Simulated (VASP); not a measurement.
A cell of NbC (rock salt) near equilibrium:

```xyz
2
Lattice="0.0000 2.2241 2.2241 2.2241 0.0000 2.2241 2.2241 2.2241 0.0000" Properties=species:S:1:pos:R:3 pbc="T T T"
Nb     0.0000     0.0000     0.0000
C      2.2241     2.2241     2.2241
```

Computed with PBEsol GGA, VASP's PBE PAW potentials (set 64) (plane waves; VASP 6.6.1).

```tsv
run	ΔE (meV/atom)	σxx	σyy	σzz	largest shear component, with its sign (GPa)
as it is	0.0	-0.12	-0.12	-0.12	0.00
after one change	80.5	-23.66	-23.66	-23.66	0.00
```
Stress is in GPa, positive when the cell is compressed.

**Question.** What was changed between the two runs?
(A) uniaxial strain of +1.5 % along y
(B) biaxial strain of +1.5 % in the xy plane
(C) biaxial strain of -2.0 % in the xy plane
(D) isotropic strain of +3.0 %

**Answer.** D, isotropic strain of +3.0 %

The compound is NbC in the rock salt structure. The electron count is odd and the run is not spin-polarised, which forces a metal.
